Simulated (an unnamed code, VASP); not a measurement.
# LiBiCl3: VASP beside the unnamed code, part 2 of 2

One calculation is typed for both programs; each brings its own data sets. How far apart do they land? The cell is taken from a series of runs on this material, whose earlier steps may have relaxed, scaled, displaced or heated it; both programs get it as it stands.

VASP 6.6.1 and the unnamed code.

So far: Starting point; VASP: relaxation of cell and atoms, PBE.

### 3. The unnamed code: relaxation of cell and atoms, PBE

Level of this step: the unnamed code beside VASP: Kohn-Sham DFT, plane waves, PBE (unnamed code).

The unnamed code runs on its PAW soft_1 files.

The same cell, functional, mesh and smearing now go to the unnamed code, which takes its cutoff from its data sets.

The input, input.yaml:

```yaml
crystal:
  lattice:
    - [5.093, 0.0, 0.0]
    - [0.0, 5.093, 0.0]
    - [0.0, 0.0, 5.093]
  atoms:
    - { symbol: Bi, position: [0.5, 0.5, 0.5] }
    - { symbol: Cl, position: [0.0, 0.5, 0.5] }
    - { symbol: Cl, position: [0.5, 0.0, 0.5] }
    - { symbol: Cl, position: [0.5, 0.5, 0.0] }
    - { symbol: Li, position: [0.0, 0.0, 0.0] }
kpoints:
  mp_grid: { grid: [5, 5, 5] }
scf:
  occupations: { method: fermi_dirac, width: 0.05 }
hamiltonian:
  xc: pbe
  pseudopotentials: { kind: paw, paw: { folder: soft_1 } }
relax:
  f_tol: 0.015
  max_steps: 70
  cell: {}
output:
  forces: true
  stress: true
```

Launch:

```
> dft run input.yaml --threads 4 --pin off --max-ram 8192MiB --backend cpu --events-out ev --progress --plain --runs-dir out
```

Numbers of over 12 decimals in the logs are rounded to 6 here.

What it wrote:

```text
Engine: dft, aarch64-unknown-linux-gnu
Pseudopotentials: kind: paw
Pseudopotential: Bi, paw, valence charge 15, recommended cutoff 420 eV (normal), soft_1/Bi.paw
Pseudopotential: Cl, paw, valence charge 7, recommended cutoff 420 eV (normal), soft_1/Cl.paw
Pseudopotential: Li, paw, valence charge 3, recommended cutoff 420 eV (normal), soft_1/Li.paw
Functional definition: PBE
  parameter kappa = 0.804
  parameter beta = 0.066725
  exchange = pbe_x(kappa = kappa, mu = beta*pi^2/3)
  correlation = pbe_c(beta = beta)
Crystal: 5 atoms, lattice volume = 132.106 Å³
Basis set: ecut = 420 eV, 2553 PW (Γ), exchange–correlation on 72×72×72 points (8 copies of the dense FFT grid, shifted against one another)
Bands: 25, of which v1, the nominal top of the filled ones, is band 20 counted from 1 (19 counted from 0)
Symmetry: 48 space group operations
Space group: Pm-3m (ITA 221), of the structure as read, at distance tolerance 5.1e-5 Å
k-points: 10 of 125
Non-local potential: Bi, projectors of the file, l = 0: 2, l = 1: 2, l = 2: 2, l = 3: 1
Non-local potential: Cl, projectors of the file, l = 0: 2, l = 1: 2, l = 2: 1
Non-local potential: Li, projectors of the file, l = 0: 3, l = 1: 2, l = 2: 1
PAW form: soft (Blöchl's): semilocal exchange-correlation on the pseudo side does not see the compensation charge
PAW one-centre angular grid: Bi, 590 points (default); XC on 64 Gauss nodes
PAW one-centre angular grid: Cl, 110 points (default); XC on 64 Gauss nodes
PAW one-centre angular grid: Li, 110 points (default); XC on 96 Gauss nodes
Initial density: superposition of atomic densities (chi_scale 0.1, normalization cell), built separately for each of the 2 bonded fragments (scf.initial_density.interfragment_charge_transfer: auto; true builds it for the cell as a whole; a typed value also counts as a typed key of the start: scf.initial_density.chi_scale says what that changes, if anything)
Initial wavefunctions: pseudopotential atomic-orbital guess
Functional: x = pbe(κ = 0.804, μ = 0.219515), c = pbe(β = 0.066725)
SCF iter   1: F=—  HF=-15845.606710 eV  |F-HF|=—  |Δ(HF+E_count)|=         —  Δρ=2.74e-2  dr2=2.69e0  ethr=3.10e-3  ⟨swp⟩=7.9  Hψ=1461  notcnv=0
preconditioner: auto → Kerker (q_TF=auto, 2.226 Å⁻¹)  [metal: Δε(μ)=0.027 eV  Ē_g=8.656 eV  σ=0.050 eV  W_gap=0.13  n_scr=26 (ndim 8)  ℏωp=14.8 eV  f_vac=0.003  D(μ)=3.71/eV (n_scr^D=26)]
SCF iter   2: F=—  HF=-15844.977828 eV  |F-HF|=—  |Δ(HF+E_count)|=   6.29e-1  Δρ=1.64e-2  dr2=1.36e0  ethr=3.10e-3  ⟨swp⟩=2.8  Hψ=578  notcnv=0  defer=4
SCF iter   3: F=—  HF=-15844.540192 eV  |F-HF|=—  |Δ(HF+E_count)|=   4.38e-1  Δρ=3.83e-3  dr2=9.03e-2  ethr=3.10e-3  ⟨swp⟩=3.8  Hψ=673  notcnv=0  defer=5
SCF iter   4: F=—  HF=-15844.529764 eV  |F-HF|=—  |Δ(HF+E_count)|=   1.04e-2  Δρ=1.59e-3  dr2=7.43e-3  ethr=2.32e-4  ⟨swp⟩=3.8  Hψ=408  notcnv=0  defer=5
SCF iter   5: F=—  HF=-15844.529501 eV  |F-HF|=—  |Δ(HF+E_count)|=   2.64e-4  Δρ=9.41e-4  dr2=6.21e-3  ethr=1.90e-5  ⟨swp⟩=2.3  Hψ=415  notcnv=0  defer=5
SCF iter   6: F=—  HF=-15844.528468 eV  |F-HF|=—  |Δ(HF+E_count)|=   1.03e-3  Δρ=2.26e-4  dr2=1.90e-4  ethr=1.59e-5  ⟨swp⟩=2.8  Hψ=381  notcnv=0  defer=4
SCF iter   7: F=—  HF=-15844.528495 eV  |F-HF|=—  |Δ(HF+E_count)|=   2.71e-5  Δρ=6.90e-5  dr2=9.25e-6  ethr=4.87e-7  ⟨swp⟩=2.3  Hψ=371  notcnv=0  defer=4
SCF iter   8: F=—  HF=-15844.528604 eV  |F-HF|=—  |Δ(HF+E_count)|=   1.09e-4  Δρ=2.26e-5  dr2=1.96e-6  ethr=2.37e-8  ⟨swp⟩=2.2  Hψ=453  notcnv=0  defer=3
SCF iter   9: F=—  HF=-15844.528605 eV  |F-HF|=—  |Δ(HF+E_count)|=   1.65e-6  Δρ=1.06e-5  dr2=6.76e-7  ethr=5.03e-9  ⟨swp⟩=2.4  Hψ=355  notcnv=0  defer=3
SCF iter  10: F=-15844.528605 eV  HF=-15844.528605 eV  |F-HF|=5.64e-9  |Δ(HF+E_count)|=   1.54e-7  Δρ=2.71e-6  dr2=3.53e-8  ethr=2.56e-10  ⟨swp⟩=3.6  Hψ=1020  notcnv=0
SCF 1 converged in 10 iterations: F = -15844.528605 eV  dr2 = 3.53e-8
  greatest PAW one-centre occupation: 1.000 electrons in one spin orbital (limit 2), on the Li atom at site 4 (counted from 0), in its partial waves of l = 0
relax step   1: F+E_penalty+E_count = -15844.52860544 eV  Δ(F+E_penalty+E_count) = +0.000e0 eV  max|allowed force component| = 6.640e-30 eV/Å  Δτ_max = 0.0000 Å  P = +13.767 GPa  Ω = 132.106 Å³  (10 SCF iters, dr2 threshold 1.00e-7 eV, accepted)
[...]
relax step   3: F+E_penalty+E_count = -15846.08437084 eV  Δ(F+E_penalty+E_count) = -3.811e-1 eV  max|allowed force component| = 1.049e-29 eV/Å  Δτ_max = 0.0000 Å  P = +1.550 GPa  Ω = 170.259 Å³  energy of the carried Pulay correction = -1.909e-3 eV  (7 SCF iters, dr2 threshold 5.00e-7 eV, accepted)
[...]
relax step   4: F+E_penalty+E_count = -15846.12837615 eV  Δ(F+E_penalty+E_count) = -4.401e-2 eV  max|allowed force component| = 8.416e-29 eV/Å  Δτ_max = 0.0000 Å  P = +0.273 GPa  Ω = 178.248 Å³  energy of the carried Pulay correction = -2.250e-3 eV  (6 SCF iters, dr2 threshold 5.00e-7 eV, accepted)
[...]
relax step   5: F+E_penalty+E_count = -15846.12992935 eV  Δ(F+E_penalty+E_count) = -1.553e-3 eV  max|allowed force component| = 1.169e-29 eV/Å  Δτ_max = 0.0000 Å  P = -0.003 GPa  Ω = 180.207 Å³  energy of the carried Pulay correction = -2.331e-3 eV  (5 SCF iters, dr2 threshold 1.86e-7 eV, accepted)
[...]
relax step   6: F+E_penalty+E_count = -15846.13434371 eV  Δ(F+E_penalty+E_count) = -4.414e-3 eV  max|allowed force component| = 2.999e-29 eV/Å  Δτ_max = 0.0000 Å  P = +0.028 GPa  Ω = 180.207 Å³  stress off target by 2.78e-2 GPa  SCF on the basis re-selected at this cell (its energy is not comparable with the rows above)  (9 SCF iters)
basis re-selected at this cell: Δ(F+E_penalty+E_count) = -4.414e-3 eV, ΔP = +0.031 GPa vs the last step (what re-selecting the basis moved, of the pressure what is left beyond the Pulay correction that the steps carried, after the strain that the cell walked since its last selection, with what the two solves' SCF thresholds leave and, on support functions, any second-order correction that the steps lacked; it is no measure of the basis error at this ecutwfc). The dense FFT grid was sized anew with the basis: this SCF ran on 40×40×40 points, the steps before it on 36×36×36, so part of this shift can come from that change (see relax.cell in the input reference). [rest of the remark cut]
SCF converged after 9 iterations
Free energy (F): -15846.134344 eV
Harris-Foulkes:  -15846.134344 eV  (|F-HF|=9.09e-12)
Internal energy: -15846.100660 eV  (E = F + TS)
E sigma→0 (E₀):  -15846.117502 eV
Entropy (-TS):   -0.033684 eV (-6.737 meV/atom)
Fermi energy:    3.808795 eV
--- Per-component energies (eV) ---
  E_band       = -397.769435
  E_kinetic    = 722.656494
  E_local      = -3300.698505  (includes V_loc(G=0)·N_el)
  E_nonlocal   = 482.461837
  E_hartree    = 1252.769779
  E_xc         = -482.736070
  E_vxc        = -491.312438  (∫ρ·V_xc dr)
  E_paw        = -12661.728859  (= ΣΔE_a)
  E_vpaw       = -316.417354  (= ΣTr[D̂ρ^β])
  E_aug_tail   = 0.000775  (compensation charges beyond the density's cutoff)
  E_ewald      = -1858.826111
  E_smearing   = -0.033684  (= −TS)
  E_closure    = -0.000000  (closes the sum)
  Σ components = -15846.134344   (vs F -15846.134344, Δ=0.00e0)
--- Forces (eV/Å), atoms counted from 1 ---
  atom   1  Bi    -0.00000000     0.00000000     0.00000000
  atom   2  Cl    -0.00000000     0.00000000    -0.00000000
  atom   3  Cl    -0.00000000     0.00000000    -0.00000000
  atom   4  Cl     0.00000000     0.00000000     0.00000000
  atom   5  Li     0.00000000     0.00000000    -0.00000000
  max |Σ_I F_I| component: 3.94e-29 eV/Å
--- Stress (GPa, compression-positive) ---
        0.027791       0.000000      -0.000000
        0.000000       0.027791       0.000000
       -0.000000       0.000000       0.027791
  P = ⅓ Tr σ = 0.0278 GPa (0.278 kbar)
--- Relaxed structure (5 steps of the walk, 5 accepted, 1 SCFs on fresh bases) ---
  F+E_penalty+E_count = -15846.13434371 eV   max|allowed force component| = 2.999e-29 eV/Å   (the final SCF, on the basis selected at the relaxed cell)
  cell:  # Å, volume = 180.2075 Å³
    - [5.648384, 0, 0]
    - [0, 5.648384, 0]
    - [0, 0, 5.648384]
  atoms:
    - { symbol: Bi, position: [0.5, 0.5, 0.5] }
    - { symbol: Cl, position: [0, 0.5, 0.5] }
    - { symbol: Cl, position: [0.5, 0, 0.5] }
    - { symbol: Cl, position: [0.5, 0.5, 0] }
    - { symbol: Li, position: [0, 0, 0] }
```

The job ended after 4.1 s (4 threads of Arm Neoverse V2, shared host; peak memory 0.44 GiB).

In the SCF lines HF is the Harris–Foulkes energy and dr2 the Hartree energy of the density residual, in eV; the loop may stop once dr2 is under the threshold and the program's other checks hold. Hψ counts applications of the Hamiltonian.

### 4. Differences

Known differences besides the potentials themselves: the cutoff is 420 eV in the unnamed code and 600 eV in VASP; the unnamed code adds a Pulay correction to the stress that steers its cell, VASP none. Total energies have different zeros and are not compared.

Both answers:

```tsv
quantity	unnamed code	VASP	difference
volume (Å³)	180.21	180.38	-0.10 %
edge a after relaxation, in the typed setting (Å)	5.648	5.650	-0.03 %
```

### 5. What came out

| Property | Result |
| --- | --- |
| difference in volume (relaxation of cell and atoms, PBE) | -0.096 % |

What this shows: The difference in volume is -0.096 % (relaxation of cell and atoms, PBE), within the 1.2 % picked in this series as the mark of a large difference, as far as the stopping tolerances let one tell. Such differences can come from data sets, numerical settings and the points named under the comparisons, not from the functional's error against experiment.

[Lines on the potential files, build, host, timing and source positions are cut from VASP's logs without a mark.]

[Logs are printed without paths, hosts, clocks, repeated set-up lines and the standing remarks that a program may print on its own settings, such as how far it seeks lower states.]

[Hosts, paths, dates, database ids (printed as entryN), source tags and the programs' standing remarks are cut or masked in the printed files.]

[VASP runs that did not converge can be left out without a line of their own.]
